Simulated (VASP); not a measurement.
Here is the system:

```yaml
crystal:
  lattice:
    - [2.83792, 0.00000, 0.00000]
    - [0.00000, 2.83792, 0.00000]
    - [0.00000, 0.00000, 3.72073]
  atoms:
    - { symbol: Cu, position: [0.00000, 0.00000, 0.00000] }
    - { symbol: Au, position: [0.50000, 0.50000, 0.50000] }
```

Method: PBE GGA, VASP's PBE PAW potentials (set 64) (plane waves; VASP). Settings: 480 eV cut-off, 12×12×10 Γ-centred mesh, first-order Methfessel-Paxton smearing of 0.10 eV, potentials Cu Au.

Each row applies one change to this cell, which was relaxed at other settings and keeps the small stress of the first row; at a fixed cut-off the stress holds a Pulay part, so it need not integrate to ΔE exactly. Stress is in GPa, positive when the cell is compressed.

```
change                                    ΔE (meV/atom)    σxx    σyy    σzz  largest shear component, with its sign (GPa)  largest force (eV/Å)
----------------------------------------  -------------  -----  -----  -----  --------------------------------------------  --------------------
none                                                0.0   0.94   0.94  -1.18                                          0.00                 0.000
atom 2 (Au) moved by -0.075 Å along z               8.5   1.41   1.41  -0.83                                          0.00                 0.453
atom 1 (Cu) moved by -0.025 Å along z               1.0   0.92   0.92  -1.21                                          0.00                 0.151
uniaxial strain of -1.0 % along y                   2.0   2.15   2.63   0.28                                          0.00                 0.000
atom 2 (Au) moved by -0.200 Å along x              30.5   0.91   2.61   1.59                                          0.00                 0.605
atom 1 (Cu) moved by -0.150 Å along z              34.1   2.90   2.90   0.25                                          0.00                 0.916
biaxial strain of +4.0 % in the yz plane           37.2  -7.74  -8.61  -9.53                                          0.00                 0.000
isotropic strain of -1.0 %                          7.5   5.62   5.62   3.32                                          0.00                 0.000
```

Failed runs are left out, and for metals the shear rows, which the mesh's noise covers.

The compound is CuAu in the L1_0 structure.
